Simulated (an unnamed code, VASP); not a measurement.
**SnS2 in two plane-wave programs**

One calculation is typed for both programs; each brings its own data sets. How far apart do they land? The structure shown is the end of the unnamed-code relaxation below.

Program: the unnamed code. Level of theory: plane waves, with VASP 6.6.1 beside it; PBE. Results are calculated unless marked as measured.

### 1. Starting point

The cell holds 3 atoms: 1 Sn and 2 S. Its edges and angles: a = 3.703 Å, b = 3.703 Å, c = 29.504 Å, α = 90.0°, β = 90.0°, γ = 120.0°. Vacuum lies along c. The height across the vacuum is the one that the program set for its solve, not the one typed.

### 2. The unnamed code: relaxation, PBE

The unnamed code runs on its PAW soft_1 files.

This run makes the geometry at which the two programs are then compared.

input.yaml

```yaml
crystal:
  lattice:
    - [3.67, 0.0, 0.0]
    - [-1.835, 3.17831, 0.0]
    - [0.0, 0.0, 20.0]
  atoms:
    - { symbol: Sn, position: [0.0, 0.0, 0.5] }
    - { symbol: S, position: [0.333333, 0.666667, 0.5713] }
    - { symbol: S, position: [0.666667, 0.333333, 0.4287] }
  periodic: [true, true, false]
kpoints:
  mp_grid: { grid: [6, 6, 1] }
hamiltonian:
  xc: pbe
  pseudopotentials: { kind: paw, paw: { folder: soft_1 } }
scf:
  occupations: { method: gaussian, width: 0.1 }
output:
  forces: true
  stress: true
  eigenvalues: true
relax:
  adjacent_minimum: "off"
  f_tol: 0.05
  max_steps: 80
  cell: { stress_2d_tol: 0.02 }
```

The run is started by

```console
dft run input.yaml --threads 4 --pin off --max-ram 16384MiB --backend cpu --events-out ev --progress --plain --runs-dir out
```

Numbers of over 12 decimals in the logs are rounded to 6 here.

Output:

```text
Warning: crystal.periodic: the lattice vector that does not repeat stood 0.000° off the slab's normal, 20.000 Å along it as the deck builds it. The run solves the slab on a vector along the normal, 29.504 Å long, with every atom where it was (on the deck's vector they left 17.15 Å outside them, and the widest stretch free of ions among them is 1.43 Å). A fractional position that the run reports is one of the run's ce [...]
Warning: the atoms were moved onto the symmetric positions of the space group found under crystal.symmetry.tolerance 1.0e-5 (fractional; no operation is sought that the atoms, as they stand in a round, miss by more than twice it, and no atom is moved by as much as it), and the run uses the moved positions. Before a round's move an operation carried an atom to 3.67e-6 Å from where it should land, the largest such dist [...]
[...]
SCF iter   7: F=—  HF=-7829.549637 eV  |F-HF|=—  |Δ(HF+E_count)|=   1.86e-9  Δρ=1.00e-6  dr2=2.90e-9  ethr=1.73e-10  ⟨swp⟩=3.4  Hψ=279  notcnv=0
SCF iter   8: F=—  HF=-7829.549637 eV  |F-HF|=—  |Δ(HF+E_count)|=  5.82e-10  Δρ=2.27e-7  dr2=1.64e-10  ethr=1.11e-11  ⟨swp⟩=3.6  Hψ=245  notcnv=0
SCF iter   9: F=—  HF=-7829.549637 eV  |F-HF|=—  |Δ(HF+E_count)|=  6.73e-11  Δρ=4.60e-8  dr2=5.34e-12  ethr=1.00e-12  ⟨swp⟩=2.9  Hψ=226  notcnv=0
SCF iter  10: F=-7829.549637 eV  HF=-7829.549637 eV  |F-HF|=1.91e-11  |Δ(HF+E_count)|=  2.36e-11  Δρ=1.18e-8  dr2=3.80e-13  ethr=1.00e-12  ⟨swp⟩=12.7  Hψ=921  notcnv=0
SCF 3 converged in 10 iterations: F = -7829.549637 eV  dr2 = 3.80e-13
relax step   3: F+E_penalty+E_count = -7829.54963723 eV  Δ(F+E_penalty+E_count) = -4.753e-2 eV  max|allowed force component| = 2.728e-2 eV/Å  Δτ_max = 0.0571 Å  P = +0.168 N/m  Ω = 348.675 Å³  energy of the carried Pulay correction = -7.026e-5 eV  fix = [c, alpha, beta]  reactions: c +0.000 N/m  (10 SCF iters, accepted)
[...]
relax step   4: F+E_penalty+E_count = -7829.55003670 eV  Δ(F+E_penalty+E_count) = -3.995e-4 eV  max|allowed force component| = 4.125e-3 eV/Å  Δτ_max = 0.0043 Å  P = +0.062 N/m  Ω = 349.831 Å³  energy of the carried Pulay correction = -8.805e-5 eV  fix = [c, alpha, beta]  reactions: c +0.000 N/m  (5 SCF iters, dr2 threshold 4.25e-8 eV, accepted)
[...]
relax step   5: F+E_penalty+E_count = -7829.55007158 eV  Δ(F+E_penalty+E_count) = -3.488e-5 eV  max|allowed force component| = 6.015e-5 eV/Å  Δτ_max = 0.0013 Å  P = +0.007 N/m  Ω = 350.339 Å³  energy of the carried Pulay correction = -9.585e-5 eV  fix = [c, alpha, beta]  reactions: c +0.000 N/m  (5 SCF iters, dr2 threshold 5.90e-9 eV, accepted)
[...]
relax step   6: F+E_penalty+E_count = -7829.55016271 eV  Δ(F+E_penalty+E_count) = -9.113e-5 eV  max|allowed force component| = 7.525e-5 eV/Å  Δτ_max = 0.0000 Å  P = +0.007 N/m  Ω = 350.339 Å³  fix = [c, alpha, beta]  reactions: c +0.000 N/m  stress off target by 7.22e-3 N/m on what of the cell is left free  SCF on the basis re-selected at this cell (its energy is not comparable with the rows above)  (7 SCF iters)
basis re-selected at this cell: Δ(F+E_penalty+E_count) = -9.113e-5 eV, ΔP = +0.001 N/m vs the last step (what re-selecting the basis moved, of the pressure what is left beyond the Pulay correction that the steps carried, after the strain that the cell walked since its last selection, with what the two solves' SCF thresholds leave and, on support functions, any second-order correction that the steps lacked; it is no m [...]
SCF converged after 7 iterations
Free energy (F): -7829.550163 eV
Harris-Foulkes:  -7829.550163 eV  (|F-HF|=3.28e-10)
Internal energy: -7829.550163 eV  (E = F + TS)
E sigma→0 (E₀):  -7829.550163 eV
Fermi energy:    -6.040690 eV
--- Per-component energies (eV) ---
  E_band       = -458.762098
  E_kinetic    = 377.766918
  E_local      = -32601.423823  (includes V_loc(G=0)·N_el)
  E_nonlocal   = 214.175684
  E_hartree    = 16070.207362
  E_xc         = -301.754060
  E_vxc        = -243.284564  (∫ρ·V_xc dr)
  E_paw        = -5589.033921  (= ΣΔE_a)
  E_vpaw       = -346.411367  (= ΣTr[D̂ρ^β])
  E_aug_tail   = 0.000294  (compensation charges beyond the density's cutoff)
  E_ewald      = 14000.511384
  E_smearing   = -0.000000  (= −TS)
  E_closure    = -0.000000  (closes the sum)
  Σ components = -7829.550163   (vs F -7829.550163, Δ=0.00e0)
--- Forces (eV/Å), atoms counted from 1 ---
  atom   1  Sn     0.00000000    -0.00000000     0.00000000
  atom   2  S      0.00000000     0.00000000    -0.00007525
  atom   3  S      0.00000000    -0.00000000     0.00007525
  max |Σ_I F_I| component: 5.92e-31 eV/Å
--- 2D stress c σ (N/m, compression-positive) ---
        0.007220       0.000000      -0.000000
        0.000000       0.007220       0.000000
       -0.000000       0.000000       0.000000
  P = ½ c Tr σ = 0.0072 N/m
--- Band table (eV; the first three rows and the last of 7) ---
  k-point 0: bands = ["-27.5627", "-27.5627", "-27.5286", "-27.5050", "-27.5050", "-20.0722", "-18.3737", "-11.6230", "-7.5612", "-7.2996", "-7.2996", "-6.9312", "-6.9312", "-4.5194", "-3.0381", "-1.4299", "-1.4299"]
  k-point 1: bands = ["-27.5772", "-27.5497", "-27.5197", "-27.5120", "-27.5036", "-19.7825", "-18.1777", "-11.7685", "-8.8570", "-7.9350", "-7.8504", "-7.4443", "-6.8298", "-3.9784", "-2.1970", "-1.2163", "-0.8630"]
  k-point 2: bands = ["-27.6114", "-27.5355", "-27.5312", "-27.4913", "-27.4886", "-19.0034", "-17.8082", "-12.6855", "-10.3838", "-8.7290", "-8.6987", "-7.2662", "-6.9684", "-4.7672", "-1.9026", "-0.5574", "-0.2561"]
  k-point 6: bands = ["-27.5814", "-27.5814", "-27.5045", "-27.5045", "-27.4846", "-17.8438", "-17.8438", "-13.6214", "-10.2473", "-10.2473", "-9.8283", "-7.3889", "-7.3889", "-4.1684", "-0.6357", "-0.6357", "0.6394"]
--- Relaxed structure (5 steps of the walk, 4 accepted, 1 SCFs on fresh bases) ---
  F+E_penalty+E_count = -7829.55016271 eV   max|allowed force component| = 7.525e-5 eV/Å   (the final SCF, on the basis selected at the relaxed cell)
  cell:  # Å, volume = 350.3394 Å³
    - [3.702872, 0.0, 0]
    - [-1.851436, 3.206782, 0]
    - [0, 0, 29.504]
  atoms:
    - { symbol: Sn, position: [0, 0, 0.338937] }
    - { symbol: S, position: [0.333333, 0.666667, 0.389013] }
    - { symbol: S, position: [0.666667, 0.333333, 0.288861] }
```

Elapsed: 5.2 s, on 4 threads of Arm Neoverse V2, shared host; peak memory 0.55 GiB.

In the SCF lines HF is the Harris–Foulkes energy and dr2 the Hartree energy of the density residual, in eV; the loop may stop once dr2 is under the threshold and the program's other checks hold. Hψ counts applications of the Hamiltonian.

### 3. VASP: single point, PBE, pair 1

The same cell, functional, mesh and smearing now go to VASP, with its own data sets.

Lines of VASP's logs that name or quote its potential files are left out.

INCAR

```
SYSTEM = SnS2
PREC = Accurate
ENCUT = 400
EDIFF = 1E-06
NELM = 120
ISMEAR = 0
SIGMA = 0.1
LREAL = .FALSE.
ALGO = Normal
GGA = PE
NBANDS = 19
LORBIT = 11
LWAVE = .FALSE.
LCHARG = .FALSE.
ISIF = 2
LDIPOL = .TRUE.
IDIPOL = 3
DIPOL = 0.5 0.5 0.339
LVHAR = .TRUE.
LASPH = .TRUE.
GGA_COMPAT = .FALSE.
EFERMI = MIDGAP
NELMDL = -8
KPAR = 2
```

POSCAR

```
SnS2
1.0
    3.7028723551      0.0000000000      0.0000000000
   -1.8514361776      3.2067815265      0.0000000000
    0.0000000000      0.0000000000     29.5040000000
Sn S
1 2
Direct
    0.0000000000      0.0000000000      0.3389370933
    0.3333333333      0.6666666667      0.3890131407
    0.6666666667      0.3333333333      0.2888610458
```

KPOINTS

```
Automatic mesh
0
Gamma
6 6 1
0 0 0
```

The projector-augmented-wave data sets are Sn_d and S (PBE family, release 64).

The run is started by

```console
mpirun -np 2 vasp_std
```

Output:

```text
[banner, memory and clock lines left out]
running    2 mpi-ranks, on    1 nodes
 distrk:  each k-point on    1 cores,    2 groups
 distr:  one band on    1 cores,    1 groups

 POSCAR found type information on POSCAR SnS
 POSCAR found :  2 types and       3 ions
 LDA part: xc-table for (Slater+PW92), standard interpolation
 POSCAR, INCAR and KPOINTS ok, starting setup
 FFT: planning ... GRIDC
 FFT: planning ... GRID_SOFT
 FFT: planning ... GRID
 WAVECAR not read
 entering main loop
       N       E                     dE             d eps       ncg     rms          rms(c)
DAV:   1     0.166358699585E+03    0.16636E+03   -0.96358E+03   322   0.858E+02
DAV:   2     0.798067326208E+01   -0.15838E+03   -0.15379E+03   337   0.214E+02
DAV:   3    -0.131776148616E+02   -0.21158E+02   -0.21104E+02   350   0.878E+01
DAV:   4    -0.137250196766E+02   -0.54740E+00   -0.54710E+00   398   0.169E+01
DAV:   5    -0.137327922724E+02   -0.77726E-02   -0.77720E-02   387   0.200E+00
DAV:   6    -0.137331796801E+02   -0.38741E-03   -0.38741E-03   406   0.347E-01
DAV:   7    -0.137331827902E+02   -0.31101E-05   -0.31101E-05   401   0.342E-02
DAV:   8    -0.137331829177E+02   -0.12749E-06   -0.12757E-06   337   0.626E-03    0.808E+00
DAV:   9    -0.132314207326E+02    0.50176E+00   -0.11200E+00   405   0.111E+01    0.596E+00
DAV:  10    -0.132210528970E+02    0.10368E-01   -0.46759E-01   343   0.446E+00    0.910E-01
DAV:  11    -0.132070732423E+02    0.13980E-01   -0.77911E-02   365   0.273E+00    0.675E-01
DAV:  12    -0.132076571539E+02   -0.58391E-03   -0.51230E-03   296   0.461E-01    0.144E-01
DAV:  13    -0.132076817284E+02   -0.24575E-04   -0.59459E-04   368   0.240E-01    0.962E-02
DAV:  14    -0.132077528616E+02   -0.71133E-04   -0.12448E-04   326   0.717E-02    0.278E-02
DAV:  15    -0.132077737523E+02   -0.20891E-04   -0.96383E-06   386   0.234E-02    0.206E-02
DAV:  16    -0.132078121978E+02   -0.38446E-04   -0.73826E-06   289   0.199E-02    0.801E-03
DAV:  17    -0.132078239131E+02   -0.11715E-04   -0.80572E-07   299   0.522E-03    0.554E-03
DAV:  18    -0.132078759695E+02   -0.52056E-04   -0.52381E-06   243   0.122E-02    0.106E-02
DAV:  19    -0.132078881572E+02   -0.12188E-04   -0.12194E-06   296   0.602E-03    0.625E-03
DAV:  20    -0.132078945487E+02   -0.63916E-05   -0.38256E-07   296   0.432E-03    0.266E-03
DAV:  21    -0.132078974129E+02   -0.28641E-05   -0.56526E-08   269   0.131E-03    0.894E-04
DAV:  22    -0.132079002602E+02   -0.28473E-05   -0.32858E-08   274   0.707E-04    0.744E-04
DAV:  23    -0.132079017871E+02   -0.15268E-05   -0.15819E-08   256   0.535E-04    0.635E-04
DAV:  24    -0.132079027408E+02   -0.95377E-06   -0.17379E-08   266   0.638E-04
   1 F= -.13207903E+02 E0= -.13207903E+02  d E =-.186330E-28
```

OUTCAR, selected parts (step 3):

```text
ion  position               nearest neighbor table
   1  0.000  0.000  0.339-   2 2.60   2 2.60   2 2.60   3 2.60   3 2.60   3 2.60
   2  0.333  0.667  0.389-   1 2.60   1 2.60   1 2.60
   3  0.667  0.333  0.289-   1 2.60   1 2.60   1 2.60

  LATTYP: Found a hexagonal cell.
 ALAT       =     3.7028723551
 C/A-ratio  =     7.9678685006

 Subroutine GETGRP returns: Found 12 space group operations
 (whereof  6 operations were pure point group operations)

The static configuration has the point symmetry C_3v.
 The point group associated with its full space group is D_3d.

 Found      7 irreducible k-points:

   k-points           NKPTS =      7   k-points in BZ     NKDIM =      7   number of bands    NBANDS=     19

   dimension x,y,z NGX =    24 NGY =   24 NGZ =  192
   dimension x,y,z NGXF=    48 NGYF=   48 NGZF=  384

   ENCUT  =  400.0 eV  29.40 Ry    5.42 a.u.   6.04  6.04 48.11*2*pi/ulx,y,z

   NELECT =      26.0000    total number of electrons

 k-points in reciprocal lattice and weights: Automatic mesh
   0.00000000  0.00000000  0.00000000       0.028
   0.16666667  0.00000000  0.00000000       0.167
   0.33333333  0.00000000  0.00000000       0.167
   0.50000000  0.00000000  0.00000000       0.083
   0.16666667  0.16666667  0.00000000       0.167
   0.33333333  0.16666667  0.00000000       0.333
   0.33333333  0.33333333  0.00000000       0.056

 dipolmoment           0.000000      0.000000      0.000001 electrons x Angstroem

 average (electrostatic) potential at core
       1-110.9453       2 -94.8464       3 -94.8464

 E-fermi :  -3.8338

 k-point     1 :       0.0000    0.0000    0.0000
  band No.  band energies     occupation
    ...
      9      -5.3616      2.00000
     10      -5.0895      2.00000
     11      -5.0895      2.00000
     12      -4.7213      2.00000
     13      -4.7213      2.00000
     14      -2.2945      0.00000
     15      -0.8238      0.00000
     16       0.7891      0.00000
     17       0.7891      0.00000
     18       1.8177      0.00000
    ...

 k-point     2 :       0.1667    0.0000    0.0000
  band No.  band energies     occupation
    ...
      9      -6.6473      2.00000
     10      -5.7246      2.00000
     11      -5.6414      2.00000
     12      -5.2445      2.00000
     13      -4.6205      2.00000
     14      -1.7634      0.00000
     15       0.0210      0.00000
     16       0.9998      0.00000
     17       1.3564      0.00000
     18       2.0704      0.00000
    ...

 k-point     3 :       0.3333    0.0000    0.0000
  band No.  band energies     occupation
    ...
      9      -8.1792      2.00000
     10      -6.5278      2.00000
     11      -6.4881      2.00000
     12      -5.0659      2.00000
     13      -4.7594      2.00000
     14      -2.5585      0.00000
     15       0.3194      0.00000
     16       1.6614      0.00000
     17       1.9637      0.00000
     18       2.5430      0.00000
    ...

  Total       -0.0500499     -0.0500499     -0.0408500      0.0000000     -0.0000000      0.0000000
  in kB       -0.2288888     -0.2288888     -0.1868157      0.0000000     -0.0000000      0.0000000
  external PRESSURE =      -0.2148644 kB  Pullay stress =       0.0000000 kB

  energy-cutoff  :      400.00
  volume of cell :      350.34
      direct lattice vectors                 reciprocal lattice vectors
     3.702872355  0.000000000  0.000000000     0.270060619  0.155919571  0.000000000
    -1.851436178  3.206781526  0.000000000     0.000000000  0.311839142  0.000000000
     0.000000000  0.000000000 29.504000000     0.000000000  0.000000000  0.033893709

 POSITION                                       TOTAL-FORCE (eV/Angst)
 -----------------------------------------------------------------------------------
      0.00000      0.00000     10.00000        -0.000000     -0.000000      0.000000
     -0.00000      2.13785     11.47744        -0.000000      0.000000     -0.004548
      1.85144      1.06893      8.52256         0.000000     -0.000000      0.004548
 -----------------------------------------------------------------------------------
    total drift:                                0.000000     -0.000000      0.000060

  FREE ENERGIE OF THE ION-ELECTRON SYSTEM (eV)
  ---------------------------------------------------
  free  energy   TOTEN  =       -13.2079027408 eV

  energy  without entropy=      -13.2079027408  energy(sigma->0) =      -13.20790274

 vacuum level on the upper side and lower side of the slab         2.192         2.192

 total charge
# of ion       s       p       d       tot
------------------------------------------
    1        1.020   1.007  10.129  12.156
    2        1.364   2.327   0.000   3.691
    3        1.364   2.327   0.000   3.691
--------------------------------------------------
tot          3.747   5.661  10.129  19.537

[... 3 further parts left out ...]
```

The run ends at a pressure of -0.02 GPa, with forces up to 0.0045 eV/Å.

### 4. Comparison

Known differences besides the potentials themselves: the unnamed code cuts the interaction across the vacuum, VASP repeats the sheet with a dipole correction (LDIPOL); the unnamed code takes its cutoff from its data sets, VASP runs at 400 eV. Total energies have different zeros and are not compared.

Both answers:

```csv
quantity,unnamed code,VASP,difference
gap on the k mesh (eV),1.574,1.573,0.000
```

The largest component of a force difference here is 4 meV/Å. A gap on the mesh is an upper bound, since the band edges may lie between its points. Where the cell holds vacuum, a pressure given here is an average over it and none of the material.

### 5. The unnamed code: relaxation, PBE

This run makes the geometry at which the two programs are then compared.

The structure compared here is the end of the unnamed-code relaxation.

input.yaml

```yaml
crystal:
  lattice:
    - [3.7018951047, 0.0, 0.0]
    - [-1.8509475524, 3.2059352028, 0.0]
    - [0.0, 0.0, 29.504]
  atoms:
    - { symbol: Sn, position: [0.0, 0.0, 0.3389370933] }
    - { symbol: S, position: [0.3333333333, 0.6666666667, 0.3890436592] }
    - { symbol: S, position: [0.6666666667, 0.3333333333, 0.2888305273] }
  periodic: [true, true, false]
kpoints:
  mp_grid: { grid: [9, 9, 1] }
hamiltonian:
  xc: pbe
  pseudopotentials: { kind: paw, paw: { folder: soft_1 } }
scf:
  occupations: { method: fixed }
output:
  forces: true
  stress: true
  eigenvalues: true
  write_density: true
  write_potential: true
  elf: true
  volumetric_format: npy
relax:
  adjacent_minimum: "off"
  f_tol: 0.001
  max_steps: 60
  cell: { stress_2d_tol: 0.002 }
```

The run is started by

```console
dft run input.yaml --threads 4 --pin off --max-ram 16384MiB --backend cpu --events-out ev --progress --plain --runs-dir out
```

Output:

```text
[...]
Crystal: 3 atoms, lattice volume = 350.155 Å³
Basis set: ecut = 420 eV, 6831 PW (Γ), exchange–correlation on 50×50×400 points (8 copies of the dense FFT grid, shifted against one another)
Bands: 17, of which v1, the nominal top of the filled ones, is band 13 counted from 1 (12 counted from 0)
Symmetry: 12 space group operations
[...]
k-points: 12 of 81
[...]
--- Relaxed structure (2 steps of the walk, 2 accepted, 1 SCFs on fresh bases) ---
[...]
cell:  # Å, volume = 350.0752 Å³
    - [3.701476, 2.886435837647989e-11, 0]
    - [-1.850738, 3.205572, 0]
    - [0, 0, 29.504]
  atoms:
    - { symbol: Sn, position: [0, 0, 0.338937] }
    - { symbol: S, position: [0.333333, 0.666667, 0.389045] }
    - { symbol: S, position: [0.666667, 0.333333, 0.288829] }
[key lines of the parts left out:]
SCF converged after 8 iterations
Free energy (F): -7829.555467 eV
Fermi energy:    -6.836090 eV
P = ½ c Tr σ = -0.0009 N/m
```

It took 4.7 s on 4 threads of Arm Neoverse V2, shared host; peak memory 0.6 GiB.

### 6. VASP: single point, PBE, pair 2

The same cell, functional and mesh now go to VASP, with its own data sets.

INCAR, as its differences from that of step 3:

```diff
@@ -6,3 +6,3 @@
 ISMEAR = 0
-SIGMA = 0.1
+SIGMA = 0.01
 LREAL = .FALSE.
```

POSCAR

```
SnS2
1.0
    3.7014757281      0.0000000000      0.0000000000
   -1.8507378641      3.2055720120      0.0000000000
    0.0000000000      0.0000000000     29.5040000000
Sn S
1 2
Direct
    0.0000000000      0.0000000000      0.3389370933
    0.3333333333      0.6666666667      0.3890449695
    0.6666666667      0.3333333333      0.2888292170
```

KPOINTS

```
Automatic mesh
0
Gamma
9 9 1
0 0 0
```

The run is started by

```console
mpirun -np 2 vasp_std
```

Output:

```text
[... set-up lines as in an earlier step ...]
 entering main loop
       N       E                     dE             d eps       ncg     rms          rms(c)
DAV:   1     0.172188563226E+03    0.17219E+03   -0.95035E+03   552   0.848E+02
DAV:   2     0.757254322264E+01   -0.16462E+03   -0.16049E+03   618   0.214E+02
DAV:   3    -0.130764524692E+02   -0.20649E+02   -0.20584E+02   558   0.878E+01
DAV:   4    -0.137278464655E+02   -0.65139E+00   -0.65069E+00   701   0.191E+01
[...]
DAV:  22    -0.132132189284E+02   -0.28469E-05   -0.31866E-08   480   0.698E-04    0.751E-04
DAV:  23    -0.132132205392E+02   -0.16107E-05   -0.18085E-08   459   0.571E-04    0.636E-04
DAV:  24    -0.132132214645E+02   -0.92530E-06   -0.16378E-08   464   0.650E-04
   1 F= -.13213221E+02 E0= -.13213221E+02  d E =0.000000E+00
```

From OUTCAR (step 6):

```text
  Total       -0.0557112     -0.0557112     -0.0402301      0.0000000      0.0000000     -0.0000000
  in kB       -0.2549718     -0.2549718     -0.1841198      0.0000000      0.0000000     -0.0000000
  external PRESSURE =      -0.2313544 kB  Pullay stress =       0.0000000 kB

 POSITION                                       TOTAL-FORCE (eV/Angst)
 -----------------------------------------------------------------------------------
      0.00000      0.00000     10.00000         0.000000      0.000000      0.000000
     -0.00000      2.13705     11.47838        -0.000000     -0.000000     -0.004434
      1.85074      1.06852      8.52162         0.000000     -0.000000      0.004434
 -----------------------------------------------------------------------------------
    total drift:                                0.000000     -0.000000      0.000061

  FREE ENERGIE OF THE ION-ELECTRON SYSTEM (eV)
  ---------------------------------------------------
  free  energy   TOTEN  =       -13.2132214645 eV

  energy  without entropy=      -13.2132214645  energy(sigma->0) =      -13.21322146

[... 3 further parts left out ...]
[key lines of the parts left out:]
E-fermi :  -3.8070
```

The run ends at a pressure of -0.02 GPa, with forces up to 0.0044 eV/Å.

(Part 1 of 2 ends here.)

[Lines on the potential files, build, host, timing and source positions are cut from VASP's logs without a mark.]

[Logs are printed without paths, hosts, clocks, repeated set-up lines and the standing remarks that a program may print on its own settings, such as how far it seeks lower states.]

[Hosts, paths, dates, database ids (printed as entryN), source tags and the programs' standing remarks are cut or masked in the printed files.]

[VASP runs that did not converge can be left out without a line of their own.]
